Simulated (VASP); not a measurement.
Level of theory: LDA (Ceperley-Alder, Perdew-Zunger), VASP's LDA PAW potentials (set 64) (plane waves; VASP 6.6.1).

VASP ran on this input.

**KPOINTS**
```
Automatic mesh
0
gamma
 15 15 15
```

### INCAR
```
SYSTEM = TiN
PREC = Accurate
ENCUT = 520
EDIFF = 1E-7
NELM = 100
ALGO = Normal
LREAL = .FALSE.
LASPH = .TRUE.
ISMEAR = 1
SIGMA = 0.1
LMAXMIX = 4
LWAVE = .FALSE.
LCHARG = .FALSE.
ISIF = 2
```

### POSCAR
```
TiN
1
    0.0000000000     2.1290644771     2.1290644771
    2.1290644771     0.0000000000     2.1290644771
    2.1290644771     2.1290644771     0.0000000000
Ti N
1 1
Direct
  0.0000000000   0.0000000000   0.0000000000
  0.5000000000   0.5000000000   0.5000000000
```

POTCAR, in this order: Ti_sv N (LDA.64 set). Program: vasp_std.

The run wrote:

### OSZICAR
```
       N       E                     dE             d eps       ncg     rms          rms(c)
DAV:   1     0.140744355238E+03    0.14074E+03   -0.89289E+03  2880   0.167E+03
DAV:   2    -0.138025440229E+02   -0.15455E+03   -0.14779E+03  3024   0.412E+02
DAV:   3    -0.261198158100E+02   -0.12317E+02   -0.11925E+02  3516   0.113E+02
DAV:   4    -0.267210862589E+02   -0.60127E+00   -0.59324E+00  4008   0.233E+01
DAV:   5    -0.267387729169E+02   -0.17687E-01   -0.17684E-01  3732   0.366E+00    0.178E+01
DAV:   6    -0.220567671159E+02    0.46820E+01   -0.32637E+01  3496   0.708E+01    0.685E+00
DAV:   7    -0.216703567090E+02    0.38641E+00   -0.37827E+00  3584   0.244E+01    0.468E+00
DAV:   8    -0.217420556253E+02   -0.71699E-01   -0.13126E+00  3220   0.159E+01    0.392E+00
DAV:   9    -0.216192016479E+02    0.12285E+00   -0.34446E-01  3204   0.866E+00    0.977E-01
DAV:  10    -0.216167034791E+02    0.24982E-02   -0.80708E-02  3188   0.411E+00    0.620E-01
DAV:  11    -0.216146684528E+02    0.20350E-02   -0.92942E-03  3212   0.135E+00    0.132E-01
DAV:  12    -0.216145881248E+02    0.80328E-04   -0.10937E-03  4268   0.489E-01    0.429E-02
DAV:  13    -0.216145738508E+02    0.14274E-04   -0.13092E-04  3800   0.165E-01    0.120E-02
DAV:  14    -0.216145735152E+02    0.33563E-06   -0.66606E-06  3364   0.267E-02    0.226E-03
DAV:  15    -0.216145734792E+02    0.36002E-07   -0.36774E-07  3272   0.770E-03
   1 F= -.21614573E+02 E0= -.21614692E+02  d E =0.354133E-03
```

**OUTCAR**
```
------------------------ aborting loop because EDIFF is reached ----------------------------------------
  FORCE on cell =-STRESS in cart. coord.  units (eV):
  Direction    XX          YY          ZZ          XY          YZ          ZX
  --------------------------------------------------------------------------------------
  Total       -1.9721746     -1.9721746     -1.9721746      0.0000000     -0.0000000      0.0000000
  in kB     -163.7040784   -163.7040784   -163.7040784      0.0000000     -0.0000000      0.0000000
  external PRESSURE =    -163.7040784 kB  Pullay stress =       0.0000000 kB
  volume of cell :       19.30
      direct lattice vectors                 reciprocal lattice vectors
     0.000000000  2.129064477  2.129064477    -0.234844931  0.234844931  0.234844931
     2.129064477  0.000000000  2.129064477     0.234844931 -0.234844931  0.234844931
     2.129064477  2.129064477  0.000000000     0.234844931  0.234844931 -0.234844931
 POSITION                                       TOTAL-FORCE (eV/Angst)
 -----------------------------------------------------------------------------------
      0.00000      0.00000      0.00000        -0.000000      0.000000      0.000000
      2.12906      2.12906      2.12906         0.000000     -0.000000     -0.000000
 -----------------------------------------------------------------------------------
    total drift:                                0.000000     -0.000000     -0.000000
  FREE ENERGIE OF THE ION-ELECTRON SYSTEM (eV)
  ---------------------------------------------------
  free  energy   TOTEN  =       -21.6145734792 eV

  energy  without entropy=      -21.6149276119  energy(sigma->0) =      -21.61469152
```
(Selected blocks of OUTCAR.)

OUTCAR:
```
 val. band max:       10.9711796179   @ k =  -0.4667   0.2667   0.0667

 cond. band min:      11.0288338988   @ k =   0.1333   0.0000   0.0000


 Fermi energy:        10.9721146874

 k-point     1 :       0.0000    0.0000    0.0000
  band No.  band energies     occupation
      1     -46.1482      2.00000
      2     -22.5137      2.00000
      3     -22.5137      2.00000
      4     -22.5137      2.00000
      5      -5.7428      2.00000
      6       9.0362      2.00000
      7       9.0362      2.00000
      8       9.0362      2.00000
      9      10.3793      2.00000
     10      10.3793      2.00000
     11      10.3793      2.00000
     12      11.5537     -0.00000

 k-point     2 :       0.0667    0.0000    0.0000
  band No.  band energies     occupation
      1     -46.1440      2.00000
      2     -22.5427      2.00000
      3     -22.5161      2.00000
      4     -22.5161      2.00000
      5      -5.6561      2.00000
      6       8.5337      2.00000
      7       8.6584      2.00000
      8       8.6584      2.00000
      9      10.5091      2.00000
     10      10.5091      2.00000
     11      10.6414      2.00003
     12      11.9450     -0.00000

 k-point     3 :       0.1333    0.0000    0.0000
  band No.  band energies     occupation
      1     -46.1321      2.00000
      2     -22.6241      2.00000
      3     -22.5230      2.00000
      4     -22.5230      2.00000
      5      -5.4056      2.00000
      6       7.5333      2.00000
      7       7.9461      2.00000
      8       7.9461      2.00000
      9      10.7743      2.01712
     10      10.7743      2.01712
     11      11.0288      0.19050
     12      12.8070     -0.00000

 k-point     4 :       0.2000    0.0000    0.0000
  band No.  band energies     occupation
      1     -46.1146      2.00000
      2     -22.7421      2.00000
      3     -22.5331      2.00000
      4     -22.5331      2.00000
      5      -5.0183      2.00000
      6       6.4030      2.00000
...
```

The compound is TiN in the rock salt structure. This cell is one point of a volume scan, at 1.06 of the reference volume. The electron count is odd and the run is not spin-polarised, which forces a metal.
